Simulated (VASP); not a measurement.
VASP runs on Tc3Ni (space group P6_3/mmc) share one base input (LDA (Ceperley-Alder, Perdew-Zunger), plane waves, VASP's LDA PAW potentials (set 64)) and change the settings named in each case.

**POSCAR**
```
Tc3Ni
1
    5.4167760000     0.0000000000     0.0000000000
   -2.7083880000     4.6910650000     0.0000000000
    0.0000000000     0.0000000000     4.3720020000
Ni Tc
2 6
Direct
  0.6666670000   0.3333330000   0.2500000000
  0.3333330000   0.6666670000   0.7500000000
  0.8340800000   0.6681600000   0.7500000000
  0.1659200000   0.3318400000   0.2500000000
  0.1659200000   0.8340800000   0.2500000000
  0.8340800000   0.1659200000   0.7500000000
  0.3318400000   0.1659200000   0.7500000000
  0.6681600000   0.8340800000   0.2500000000
```

### INCAR
```
# general
SYSTEM  = Tc3Ni
PREC    = Accurate
ENCUT   = 300
LREAL   = F   # projection in real space or not
LASPH   = T   # aspherical one-centre terms

# electronic loop
EDIFF   = 1E-6   # SCF stop (eV)
NELM    = 100   # most electronic steps
ALGO    = Normal   # blocked Davidson
LMAXMIX = 4

# smearing
ISMEAR  = 0   # Gaussian
SIGMA   = 0.2   # width (eV)

# ions
ISIF    = 2   # forces and stress, cell fixed

# output
LWAVE   = F
LCHARG  = F
```

KPOINTS:
```
K-points
0
Gamma
5 5 5
```

POTCAR, in this order: Ni Tc_pv (LDA.64 set). Program: vasp_std.

```
change                                                                                                                                                                                      E(σ→0) (eV/atom)  pressure (GPa)  largest force (eV/Å)  −TS (eV)
------------------------------------------------------------------------------------------------------------------------------------------------------------------------------------------  ----------------  --------------  --------------------  --------
base run                                                                                                                                                                                            -10.4940          -24.25                 0.197   -0.1007
GGA = PS, POTCAR Ni Tc_pv (PBE.64 set)                                                                                                                                                              -10.0604             [?]                   [?]       [?]
GGA_COMPAT = .FALSE., LNONCOLLINEAR = .TRUE., LSORBIT = .TRUE., MAGMOM = 0.0 0.0 0.0 0.0 0.0 0.0 0.0 0.0 0.0 0.0 0.0 0.0 0.0 0.0 0.0 0.0 0.0 0.0 0.0 0.0 0.0 0.0 0.0 0.0, program vasp_ncl          -10.5715             [?]                   [?]       [?]
KPOINTS 3×3×3 Γ-centred mesh                                                                                                                                                                        -10.5094          -24.24                 0.505   -0.1013
```

Q: Fill in the missing entries.

A: 
- GGA_COMPAT = .FALSE., LNONCOLLINEAR = .TRUE., LSORBIT = .TRUE., MAGMOM = 0.0 0.0 0.0 0.0 0.0 0.0 0.0 0.0 0.0 0.0 0.0 0.0 0.0 0.0 0.0 0.0 0.0 0.0 0.0 0.0 0.0 0.0 0.0 0.0, program vasp_ncl, pressure (GPa): -24.01
- GGA_COMPAT = .FALSE., LNONCOLLINEAR = .TRUE., LSORBIT = .TRUE., MAGMOM = 0.0 0.0 0.0 0.0 0.0 0.0 0.0 0.0 0.0 0.0 0.0 0.0 0.0 0.0 0.0 0.0 0.0 0.0 0.0 0.0 0.0 0.0 0.0 0.0, program vasp_ncl, largest force (eV/Å): 0.191
- GGA_COMPAT = .FALSE., LNONCOLLINEAR = .TRUE., LSORBIT = .TRUE., MAGMOM = 0.0 0.0 0.0 0.0 0.0 0.0 0.0 0.0 0.0 0.0 0.0 0.0 0.0 0.0 0.0 0.0 0.0 0.0 0.0 0.0 0.0 0.0 0.0 0.0, program vasp_ncl, −TS (eV): -0.1012
- GGA = PS, POTCAR Ni Tc_pv (PBE.64 set), pressure (GPa): -19.41
- GGA = PS, POTCAR Ni Tc_pv (PBE.64 set), largest force (eV/Å): 0.195
- GGA = PS, POTCAR Ni Tc_pv (PBE.64 set), −TS (eV): -0.0988

Energies of different potentials or functionals have different zeros.  At 300 eV the pressure can carry a Pulay error.

Left out are runs that ran out of time, are held back, or changed the cell or the kind of run, fixed moments of cells without a moment, rows past the twelfth, gaps on odd meshes, pressures of charged cells and columns that move by less than the noise.

The structure comes from a computed database's Tc3Ni entry (P6_3/mmc); how it stands against other phases isn't given here. The cell was not relaxed at this level, forces remain on its atoms, its lattice was scaled by up to 2.5 %.
